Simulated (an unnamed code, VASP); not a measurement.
## ZrS2: VASP beside the unnamed code

One calculation is typed for both programs; each brings its own data sets. How far apart do they land? Of the first pair: The cell is taken from a series of runs on this material, whose earlier steps may have relaxed, scaled, displaced or heated it; both programs get it as it stands.

Main program and level: unnamed code; plane waves, with VASP 6.6.1 beside it; PBE with D3(BJ).

## Step 1: The starting structure

The structure is trigonal, space group P-3m1 (No. 164). Conventional cell: a = 3.635 Å, b = 3.635 Å, c = 5.720 Å, α = 90.00°, β = 90.00°, γ = 120.00°. Nearest to Zr lie 6 S at 2.56 Å. Nearest to S lie 3 Zr at 2.56 Å. Farther neighbours and most contacts between anions are not listed.

## Step 2: VASP: relaxation of cell and atoms, PBE with D3(BJ)

The relaxed volume is the usual yardstick between codes: in a stiff, nearly cubic crystal its relative difference is about their pressure difference at one cell divided by the bulk modulus.

Lines of VASP's logs that name or quote its potential files are left out.

INCAR reads:

```
SYSTEM = ZrS2
PREC = Accurate
ENCUT = 500
EDIFF = 1E-07
NELM = 120
ISMEAR = -1
SIGMA = 0.02
LREAL = .FALSE.
ALGO = Normal
GGA = PE
IVDW = 12
NBANDS = 18
LASPH = .TRUE.
LORBIT = 11
LWAVE = .FALSE.
LCHARG = .FALSE.
ISIF = 3
IBRION = 2
NSW = 80
EDIFFG = -0.005
GGA_COMPAT = .FALSE.
NELMIN = 4
EFERMI = MIDGAP
KPAR = 2
```

POSCAR reads:

```
ZrS2
1.0
    3.6353148182      0.0000000000      0.0000000000
   -1.8176574091      3.1482749833      0.0000000000
    0.0000000000      0.0000000000      5.7196796896
Zr S
1 2
Direct
    0.0000000000      0.0000000000      0.0000000000
    0.6666666667      0.3333333333      0.7446935542
    0.3333333333      0.6666666667      0.2553064458
```

KPOINTS reads:

```
Automatic mesh
0
Gamma
9 9 5
0 0 0
```

PAW data sets: Zr_sv and S (PBE family, release 64).

Started as:

```sh
mpirun -np 2 vasp_std
```

Numbers of over 12 decimals in the logs are rounded to 6 here.

Log:

```text
[banner, memory and clock lines left out]
running    2 mpi-ranks, on    1 nodes
 distrk:  each k-point on    1 cores,    2 groups
 distr:  one band on    1 cores,    1 groups

 POSCAR found type information on POSCAR ZrS
 POSCAR found :  2 types and       3 ions
 LDA part: xc-table for (Slater+PW92), standard interpolation
 POSCAR, INCAR and KPOINTS ok, starting setup
 FFT: planning ... GRIDC
 FFT: planning ... GRID_SOFT
 FFT: planning ... GRID
 WAVECAR not read
 entering main loop
       N       E                     dE             d eps       ncg     rms          rms(c)
DAV:   1     0.163936204100E+03    0.16394E+03   -0.11837E+04  1800   0.120E+03
DAV:   2    -0.141469934582E+02   -0.17808E+03   -0.17496E+03  2338   0.286E+02
DAV:   3    -0.232180695120E+02   -0.90711E+01   -0.90320E+01  3028   0.591E+01
DAV:   4    -0.234028727211E+02   -0.18480E+00   -0.18467E+00  2494   0.768E+00
DAV:   5    -0.234083171552E+02   -0.54444E-02   -0.54432E-02  2758   0.108E+00    0.164E+01
DAV:   6    -0.214173592397E+02    0.19910E+01   -0.65684E+00  2036   0.145E+01    0.802E+00
DAV:   7    -0.213606797861E+02    0.56679E-01   -0.58862E-01  2704   0.430E+00    0.394E+00
DAV:   8    -0.213664019961E+02   -0.57222E-02   -0.86792E-02  2248   0.185E+00    0.749E-01
DAV:   9    -0.213664335442E+02   -0.31548E-04   -0.11581E-02  2140   0.699E-01    0.513E-01
DAV:  10    -0.213667424791E+02   -0.30893E-03   -0.21212E-03  2202   0.338E-01    0.264E-01
DAV:  11    -0.213666701055E+02    0.72374E-04   -0.23855E-04  2326   0.108E-01    0.553E-02
DAV:  12    -0.213666963623E+02   -0.26257E-04   -0.81702E-05  2156   0.562E-02    0.360E-02
DAV:  13    -0.213666936146E+02    0.27477E-05   -0.64039E-06  2212   0.131E-02    0.141E-02
DAV:  14    -0.213666936732E+02   -0.58514E-07   -0.76213E-07  2462   0.473E-03
   1 F= -.22456539E+02 E0= -.22456539E+02  d E =-.224565E+02
[...]
2 F= -.22456549E+02 E0= -.22456549E+02  d E =-.102530E-04
[...]
3 F= -.22456550E+02 E0= -.22456550E+02  d E =-.106461E-04
 curvature:  -0.40 expect dE=-0.553E-05 dE for cont linesearch -0.147E-07
 trial: gam= 0.61149 g(F)=  0.100E-04 g(S)=  0.369E-05 ort =-0.936E-06 (trialstep = 0.969E+00)
 search vector abs. value=  0.215E-04
 bond charge predicted
       N       E                     dE             d eps       ncg     rms          rms(c)
DAV:   1    -0.213656629256E+02    0.16677E-03   -0.10527E-03  1810   0.221E-01    0.181E-02
DAV:   2    -0.213656597975E+02    0.31281E-05   -0.59420E-05  2262   0.463E-02    0.957E-03
DAV:   3    -0.213656582682E+02    0.15294E-05   -0.30250E-06  2318   0.137E-02    0.716E-03
DAV:   4    -0.213656578980E+02    0.37017E-06   -0.10799E-06  2662   0.654E-03    0.354E-03
DAV:   5    -0.213656580412E+02   -0.14324E-06   -0.71049E-08  1160   0.194E-03    0.200E-03
DAV:   6    -0.213656582435E+02   -0.20226E-06   -0.57001E-08  1058   0.146E-03    0.228E-04
DAV:   7    -0.213656582449E+02   -0.13988E-08   -0.16989E-08   998   0.876E-04
   4 F= -.22456557E+02 E0= -.22456557E+02  d E =-.698899E-05
 trial-energy change:   -0.000007  1 .order   -0.000007   -0.000013   -0.000002
 step:   1.1351(harm=  1.1351)  dis= 0.00073  next Energy=   -22.456557 (dE=-0.746E-05)
 reached required accuracy - stopping structural energy minimisation
```

OUTCAR, selected parts (step 2):

```text
ion  position               nearest neighbor table
   1  0.000  0.000  0.000-   2 2.56   3 2.56   3 2.56   2 2.56   2 2.56   3 2.56
   2  0.667  0.333  0.745-   1 2.56   1 2.56   1 2.56
   3  0.333  0.667  0.255-   1 2.56   1 2.56   1 2.56

  LATTYP: Found a hexagonal cell.
 ALAT       =     3.6353148182
 C/A-ratio  =     1.5733657126

 Subroutine GETGRP returns: Found 12 space group operations
 (whereof 12 operations were pure point group operations)

The static configuration has the point symmetry D_3d.

 Found     50 irreducible k-points:

   k-points           NKPTS =     50   k-points in BZ     NKDIM =     50   number of bands    NBANDS=     18

   dimension x,y,z NGX =    28 NGY =   28 NGZ =   42
   dimension x,y,z NGXF=    56 NGYF=   56 NGZF=   84

   ENCUT  =  500.0 eV  36.75 Ry    6.06 a.u.   6.63  6.63 10.43*2*pi/ulx,y,z

   NELECT =      24.0000    total number of electrons

 k-points in reciprocal lattice and weights: Automatic mesh
   0.00000000  0.00000000  0.00000000       0.002
   0.11111111 -0.00000000  0.00000000       0.015
   0.22222222 -0.00000000  0.00000000       0.015
   0.33333333  0.00000000  0.00000000       0.015
   0.44444444 -0.00000000  0.00000000       0.015
   0.11111111  0.11111111  0.00000000       0.015
   0.22222222  0.11111111  0.00000000       0.030
   0.33333333  0.11111111  0.00000000       0.030
   0.44444444  0.11111111  0.00000000       0.015
[...]
-0.22222222 -0.44444444  0.40000000       0.030
   0.33333333  0.33333333  0.40000000       0.010

 Edisp (eV)   -1.09072

 average (electrostatic) potential at core
       1 -78.7839       2 -85.4111       3 -85.4111

 E-fermi :   5.6111

 k-point     1 :       0.0000    0.0000    0.0000
  band No.  band energies     occupation
    ...
      8       2.3126      2.00000
      9       2.3126      2.00000
     10       5.0425      2.00000
     11       5.0425      2.00000
     12       5.2781      2.00000
     13       6.6986      0.00000
     14       6.6986      0.00000
     15       7.3922      0.00000
     16       9.9172      0.00000
     17       9.9172      0.00000
    ...

 k-point     2 :       0.1111   -0.0000    0.0000
  band No.  band energies     occupation
    ...
      8       2.1995      2.00000
      9       2.3898      2.00000
     10       4.2326      2.00000
     11       4.6911      2.00000
     12       5.2221      2.00000
     13       6.7661      0.00000
     14       7.0945      0.00000
     15       7.5360      0.00000
     16       9.6844      0.00000
     17       9.9147      0.00000
    ...

 k-point     3 :       0.2222   -0.0000    0.0000
  band No.  band energies     occupation
    ...
      8       2.0432      2.00000
      9       2.5562      2.00000
     10       2.8590      2.00000
     11       4.1745      2.00000
     12       4.7831      2.00000
     13       6.5641      0.00000
     14       7.6934      0.00000
     15       7.9555      0.00000
     16       9.9945      0.00000
     17      10.0950      0.00000
    ...

 Edisp (eV)   -1.09090

  Total       0.00390     0.00390    -0.00679     0.00000     0.00000     0.00000
  in kB       0.09545     0.09545    -0.16630     0.00000     0.00000     0.00000
  external pressure =        0.01 kB  Pullay stress =        0.00 kB

  energy-cutoff  :      500.00
  volume of cell :       65.40
      direct lattice vectors                 reciprocal lattice vectors
     3.633503675  0.000000000  0.000000000     0.275216455  0.158896294  0.000000000
    -1.816751837  3.146706487 -0.000000000     0.000000000  0.317792589  0.000000000
    -0.000000000  0.000000000  5.720233488    -0.000000000  0.000000000  0.174818039

 POSITION                                       TOTAL-FORCE (eV/Angst)
 -----------------------------------------------------------------------------------
      3.63350      0.00000      0.00000         0.000000      0.000000      0.000000
      1.81675      1.04890      4.25899         0.000000     -0.000000     -0.003280
     -0.00000      2.09780      1.46124        -0.000000      0.000000      0.003280
 -----------------------------------------------------------------------------------
    total drift:                                0.000000     -0.000000     -0.000000

  FREE ENERGIE OF THE ION-ELECTRON SYSTEM (eV)
  ---------------------------------------------------
  free  energy   TOTEN  =       -22.4565567830 eV

  energy  without entropy=      -22.4565567827  energy(sigma->0) =      -22.45655678

 reached required accuracy - stopping structural energy minimisation

 total charge
# of ion       s       p       d       tot
------------------------------------------
    1        2.174   6.025   1.459   9.658
    2        1.347   2.415   0.000   3.762
    3        1.347   2.415   0.000   3.762
--------------------------------------------------
tot          4.867  10.855   1.459  17.181

[... 3 further parts left out ...]
```

CONTCAR:

```
ZrS2
   1.00000000000000
     3.6335036748337908    0.0000000000000000    0.0000000000000000
    -1.8167518374168954    3.1467064871349901   -0.0000000000000000
    -0.0000000000000000    0.0000000000000000    5.7202334877506544
  Zr              S
     1     2
Direct
     1.0000000000000000    0.0000000000000000    0.0000000000000000
     0.6666666667000030    0.3333333332999970    0.7445490836067740
     0.3333333332999970    0.6666666667000030    0.2554509163932259
```

The run keeps the 12 symmetry operations of its start, so it cannot find a distortion of lower symmetry.

## Step 3: unnamed code: relaxation of cell and atoms, PBE with D3(BJ)

The unnamed code runs on its PAW soft_1 files.

The same cell, functional, mesh and smearing now go to the unnamed code.

input.yaml reads:

```yaml
crystal:
  lattice:
    - [3.6353148182, 0.0, 0.0]
    - [-1.8176574091, 3.1482749833, 0.0]
    - [0.0, 0.0, 5.7196796896]
  atoms:
    - { symbol: Zr, position: [0.0, 0.0, 0.0] }
    - { symbol: S, position: [0.6666666667, 0.3333333333, 0.7446935542] }
    - { symbol: S, position: [0.3333333333, 0.6666666667, 0.2553064458] }
kpoints:
  mp_grid: { grid: [9, 9, 5] }
scf:
  occupations: { method: fermi_dirac, width: 0.02 }
hamiltonian:
  xc: pbe
  pseudopotentials: { kind: paw, paw: { folder: soft_1 } }
  dispersion: d3bj
basis:
  ecutwfc: 600
output:
  forces: true
  stress: true
relax:
  f_tol: 0.005
  max_steps: 70
  cell: { stress_tol: 0.02, p_target: 0 }
```

Started as:

```sh
dft run input.yaml --threads 4 --pin off --max-ram 10240MiB --backend cpu --events-out ev --progress --plain --runs-dir out
```

Log:

```text
Engine: dft, aarch64-unknown-linux-gnu
Pseudopotentials: kind: paw
Pseudopotential: Zr, paw, valence charge 12, recommended cutoff 420 eV (normal), soft_1/Zr.paw
Pseudopotential: S, paw, valence charge 6, recommended cutoff 420 eV (normal), soft_1/S.paw
Functional definition: PBE
  parameter kappa = 0.804
  parameter beta = 0.066725
  exchange = pbe_x(kappa = kappa, mu = beta*pi^2/3)
  correlation = pbe_c(beta = beta)
Crystal: 3 atoms, lattice volume = 65.462 Å³
Basis set: ecut = 600 eV, 2201 PW (Γ), exchange–correlation on 60×60×96 points (8 copies of the dense FFT grid, shifted against one another)
Bands: 16, of which v1, the nominal top of the filled ones, is band 12 counted from 1 (11 counted from 0)
Symmetry: 12 space group operations
Space group: P-3m1 (ITA 164), of the structure as read, at distance tolerance 4.0e-5 Å
k-points: 50 of 405
Non-local potential: Zr, projectors of the file, l = 0: 3, l = 1: 2, l = 2: 2, l = 3: 1
Non-local potential: S, projectors of the file, l = 0: 2, l = 1: 2, l = 2: 1
PAW form: soft (Blöchl's): semilocal exchange-correlation on the pseudo side does not see the compensation charge
PAW one-centre angular grid: Zr, 590 points (default); XC on 64 Gauss nodes
PAW one-centre angular grid: S, 110 points (default); XC on 64 Gauss nodes
Initial density: superposition of atomic densities (chi_scale 0.1, normalization cell, long waves kept (reshape's long-wave potential 0.05 eV rms))
Initial wavefunctions: pseudopotential atomic-orbital guess
Functional: x = pbe(κ = 0.804, μ = 0.219515), c = pbe(β = 0.066725)
SCF iter   1: F=—  HF=-5994.879468 eV  |F-HF|=—  |Δ(HF+E_count)|=         —  Δρ=5.00e-2  dr2=5.60e0  ethr=3.10e-3  ⟨swp⟩=6.4  Hψ=4955  notcnv=0
preconditioner: auto → Resta (q_TF=auto, 2.308 Å⁻¹)  ε∞=7.1  [insulator: Δε(μ)=0.358 eV  Ē_g=7.445 eV  σ=0.020 eV  W_gap=1.00  n_scr=22 (ndim 8)  ℏωp=18.4 eV  f_vac=0.000  D(μ)=0.00/eV (n_scr^D=0)  ε∞_Penn≈7.1]
SCF iter   2: F=—  HF=-5993.941267 eV  |F-HF|=—  |Δ(HF+E_count)|=   9.38e-1  Δρ=2.36e-2  dr2=1.26e0  ethr=3.10e-3  ⟨swp⟩=3.1  Hψ=1682  notcnv=0
SCF iter   3: F=—  HF=-5993.690083 eV  |F-HF|=—  |Δ(HF+E_count)|=   2.51e-1  Δρ=5.32e-3  dr2=2.36e-2  ethr=3.10e-3  ⟨swp⟩=2.9  Hψ=1354  notcnv=0
SCF iter   4: F=—  HF=-5993.693148 eV  |F-HF|=—  |Δ(HF+E_count)|=   3.07e-3  Δρ=1.23e-3  dr2=2.12e-3  ethr=9.85e-5  ⟨swp⟩=2.1  Hψ=1546  notcnv=0
SCF iter   5: F=—  HF=-5993.693798 eV  |F-HF|=—  |Δ(HF+E_count)|=   6.50e-4  Δρ=4.41e-4  dr2=1.84e-4  ethr=8.83e-6  ⟨swp⟩=2.0  Hψ=1295  notcnv=0
SCF iter   6: F=—  HF=-5993.694057 eV  |F-HF|=—  |Δ(HF+E_count)|=   2.60e-4  Δρ=9.63e-5  dr2=7.88e-6  ethr=7.67e-7  ⟨swp⟩=2.0  Hψ=1220  notcnv=0
SCF iter   7: F=—  HF=-5993.694066 eV  |F-HF|=—  |Δ(HF+E_count)|=   8.47e-6  Δρ=2.39e-5  dr2=5.32e-7  ethr=3.28e-8  ⟨swp⟩=2.0  Hψ=1182  notcnv=0
SCF iter   8: F=-5993.694067 eV  HF=-5993.694067 eV  |F-HF|=2.34e-8  |Δ(HF+E_count)|=   8.36e-7  Δρ=4.53e-6  dr2=1.50e-8  ethr=4.17e-10  ⟨swp⟩=6.0  Hψ=3376  notcnv=0
SCF 1 converged in 8 iterations: F = -5993.694067 eV  dr2 = 1.50e-8
  greatest PAW one-centre occupation: 0.997 electrons in one spin orbital (limit 2), on the Zr atom at site 0 (counted from 0), in its partial waves of l = 0
relax step   1: F+E_penalty+E_count = -5993.69406674 eV  Δ(F+E_penalty+E_count) = +0.000e0 eV  max|allowed force component| = 9.667e-5 eV/Å  Δτ_max = 0.0000 Å  P = -0.001 GPa  Ω = 65.462 Å³  (8 SCF iters, dr2 threshold 1.00e-7 eV, accepted)
Initial density: handed on by an earlier stage of this run
Initial wavefunctions: pseudopotential atomic-orbital guess (no wavefunctions were taken with the density)
iter 1 solved again at ethr=1.92e-6 eV; its pass at ethr=3.10e-3 eV (dr2=4.61e-4 eV) is discarded
SCF iter   1: F=—  HF=-5993.694071 eV  |F-HF|=—  |Δ(HF+E_count)|=         —  Δρ=8.40e-6  dr2=8.74e-8  ethr=1.92e-6  ⟨swp⟩=3.0  Hψ=7154  notcnv=0
eigensolver tolerance schedule: the retry pair's looser diagonalisation over-reported the residual by 5275.22 of it (diagonalisation noise at an unbounded share of the residual, at the tolerance the schedule requests for it); recorded, not acted on — ethr = c·dr2/N_el stays at c = 1.0e-1
preconditioner: auto → Resta (q_TF=auto, 2.308 Å⁻¹)  ε∞=6.4  [insulator: Δε(μ)=0.694 eV  Ē_g=7.874 eV  σ=0.020 eV  W_gap=1.00  n_scr=22 (ndim 8)  ℏωp=18.4 eV  f_vac=0.009  D(μ)=0.00/eV (n_scr^D=0)  ε∞_Penn≈6.4]
SCF iter   2: F=—  HF=-5993.694067 eV  |F-HF|=—  |Δ(HF+E_count)|=   4.06e-6  Δρ=6.60e-6  dr2=4.30e-8  ethr=3.64e-10  ⟨swp⟩=4.1  Hψ=2044  notcnv=0
SCF iter   3: F=—  HF=-5993.694067 eV  |F-HF|=—  |Δ(HF+E_count)|=   2.91e-9  Δρ=4.61e-6  dr2=1.92e-8  ethr=1.79e-10  ⟨swp⟩=1.0  Hψ=800  notcnv=0
SCF iter   4: F=—  HF=-5993.694067 eV  |F-HF|=—  |Δ(HF+E_count)|=   1.32e-8  Δρ=4.38e-6  dr2=1.95e-8  ethr=7.99e-11  ⟨swp⟩=3.3  Hψ=1835  notcnv=0
SCF iter   5: F=—  HF=-5993.694067 eV  |F-HF|=—  |Δ(HF+E_count)|=   2.65e-9  Δρ=3.29e-6  dr2=1.19e-8  ethr=7.99e-11  ⟨swp⟩=1.0  Hψ=800  notcnv=0
SCF iter   6: F=—  HF=-5993.694067 eV  |F-HF|=—  |Δ(HF+E_count)|=   2.65e-9  Δρ=1.62e-6  dr2=2.86e-9  ethr=4.96e-11  ⟨swp⟩=2.0  Hψ=1070  notcnv=0
SCF iter   7: F=—  HF=-5993.694067 eV  |F-HF|=—  |Δ(HF+E_count)|=  7.49e-10  Δρ=6.85e-7  dr2=5.31e-10  ethr=1.19e-11  ⟨swp⟩=2.7  Hψ=1105  notcnv=0
SCF iter   8: F=—  HF=-5993.694067 eV  |F-HF|=—  |Δ(HF+E_count)|=  1.53e-10  Δρ=1.29e-7  dr2=2.06e-11  ethr=2.21e-12  ⟨swp⟩=2.1  Hψ=1110  notcnv=0
SCF iter   9: F=—  HF=-5993.694067 eV  |F-HF|=—  |Δ(HF+E_count)|=  4.55e-12  Δρ=7.63e-8  dr2=6.79e-12  ethr=1.00e-12  ⟨swp⟩=1.0  Hψ=800  notcnv=0
SCF iter  10: F=-5993.694067 eV  HF=-5993.694067 eV  |F-HF|=9.09e-13  |Δ(HF+E_count)|=  2.73e-12  Δρ=6.08e-9  dr2=2.67e-14  ethr=1.00e-12  ⟨swp⟩=6.8  Hψ=3607  notcnv=0
SCF 2 converged in 10 iterations: F = -5993.694067 eV  dr2 = 2.67e-14
relax step   2: F+E_penalty+E_count = -5993.69406675 eV  Δ(F+E_penalty+E_count) = -3.567e-9 eV  max|allowed force component| = 1.003e-4 eV/Å  Δτ_max = 0.0000 Å  P = -0.001 GPa  Ω = 65.462 Å³  stress off target by 1.99e-3 GPa  SCF on the basis re-selected at this cell (its energy is not comparable with the rows above)  (10 SCF iters)
basis re-selected at this cell: Δ(F+E_penalty+E_count) = -3.567e-9 eV, ΔP = +0.000 GPa vs the last step (what re-selecting the basis moved, of the pressure what is left beyond the Pulay correction that the steps carried, after the strain that the cell walked since its last selection, with what the two solves' SCF thresholds leave and, on support functions, any second-order correction that the steps lacked; it is no m [...]
SCF converged after 10 iterations
Free energy (F): -5993.694067 eV
Harris-Foulkes:  -5993.694067 eV  (|F-HF|=9.09e-13)
Internal energy: -5993.694067 eV  (E = F + TS)
E sigma→0 (E₀):  -5993.694067 eV
Fermi energy:    8.118770 eV
--- Per-component energies (eV) ---
  E_band       = -152.619568
  E_kinetic    = 527.828542
  E_local      = -1210.713755  (includes V_loc(G=0)·N_el)
  E_nonlocal   = 141.724491
  E_hartree    = 425.561847
  E_xc         = -333.654121
  E_vxc        = -349.603097  (∫ρ·V_xc dr)
  E_paw        = -4180.425759  (= ΣΔE_a)
  E_vpaw       = -112.979438  (= ΣTr[D̂ρ^β])
  E_aug_tail   = -0.000005  (compensation charges beyond the density's cutoff)
  E_ewald      = -1362.925181
  E_disp       = -1.090126  (pairwise vdW)
  E_smearing   = -0.000000  (= −TS)
  E_closure    = 0.000000  (closes the sum)
  Σ components = -5993.694067   (vs F -5993.694067, Δ=0.00e0)
--- Forces (eV/Å), atoms counted from 1 ---
  atom   1  Zr     0.00000000     0.00000000     0.00000000
  atom   2  S      0.00000000    -0.00000000     0.00010030
  atom   3  S      0.00000000    -0.00000000    -0.00010030
  max |Σ_I F_I| component: 3.70e-17 eV/Å
--- Stress (GPa, compression-positive) ---
       -0.001051       0.000000       0.000000
        0.000000      -0.001051       0.000000
        0.000000       0.000000      -0.001989
  P = ⅓ Tr σ = -0.0014 GPa (-0.014 kbar)
--- Relaxed structure (1 steps of the walk, 1 accepted, 1 SCFs on fresh bases) ---
  F+E_penalty+E_count = -5993.69406675 eV   max|allowed force component| = 1.003e-4 eV/Å   (the final SCF, on the basis selected at the relaxed cell)
  cell:  # Å, volume = 65.4616 Å³
    - [3.635315, 0.0, 0.0]
    - [-1.817657, 3.148275, 0.0]
    - [0.0, 0.0, 5.7196796896]
  atoms:
    - { symbol: Zr, position: [0.0, 0.0, 0.0] }
    - { symbol: S, position: [0.666667, 0.333333, 0.7446935542] }
    - { symbol: S, position: [0.333333, 0.666667, 0.255306] }
```

Together with a second run for the bands (not shown), it took 5 s on 4 threads of Arm Neoverse V2, shared host.

## Step 4: Side by side

Known differences besides the potentials themselves: the cutoff is 600 eV in the unnamed code and 500 eV in VASP; the unnamed code adds a Pulay correction to the stress that steers its cell, VASP none. Total energies have different zeros and are not compared.

Both answers:

```tsv
quantity	unnamed code	VASP	difference
volume (Å³)	65.46	65.40	+0.09 %
edge a after relaxation, in the typed setting (Å)	3.635	3.634	+0.05 %
edge c after relaxation, in the typed setting (Å)	5.720	5.720	-0.01 %
```

## Step 5: unnamed code: relaxation, PBE with D3(BJ)

This run makes the geometry at which the two programs are then compared.

The structure compared here is the end of the unnamed-code relaxation.

input.yaml: that of step 3 with these lines changed.

```diff
@@ -25,2 +25,2 @@
   max_steps: 70
-  cell: { stress_tol: 0.02, p_target: 0 }
+  cell: { stress_tol: 0.02, p_target: -1 }
```

Log:

```text
[...]
Crystal: 3 atoms, lattice volume = 65.462 Å³
Basis set: ecut = 600 eV, 2201 PW (Γ), exchange–correlation on 60×60×96 points (8 copies of the dense FFT grid, shifted against one another)
Bands: 16, of which v1, the nominal top of the filled ones, is band 12 counted from 1 (11 counted from 0)
Symmetry: 12 space group operations
[...]
k-points: 50 of 405
[...]
0.000000      -0.000000      -0.986646
  P = ⅓ Tr σ = -0.9924 GPa (-9.924 kbar)
--- Relaxed structure (5 steps of the walk, 5 accepted, 1 SCFs on fresh bases) ---
[...]
cell:  # Å, volume = 67.8956 Å³
    - [3.654770, 0.0, 0]
    - [-1.827385, 3.165124, 0]
    - [0, 0, 5.869361]
  atoms:
    - { symbol: Zr, position: [0, 0, 0] }
    - { symbol: S, position: [0.666667, 0.333333, 0.751899] }
    - { symbol: S, position: [0.333333, 0.666667, 0.248101] }
[key lines of the parts left out:]
SCF converged after 8 iterations
Free energy (F): -5993.685924 eV
Fermi energy:    7.584322 eV
```

Together with a second run for the bands (not shown), it took 9.1 s on 4 threads of Arm Neoverse V2, shared host.

(Part 1 of 2 ends here.)

[Lines on the potential files, build, host, timing and source positions are cut from VASP's logs without a mark.]

[Logs are printed without paths, hosts, clocks, repeated set-up lines and the standing remarks that a program may print on its own settings, such as how far it seeks lower states.]

[Hosts, paths, dates, database ids (printed as entryN), source tags and the programs' standing remarks are cut or masked in the printed files.]

[VASP runs that did not converge can be left out without a line of their own.]
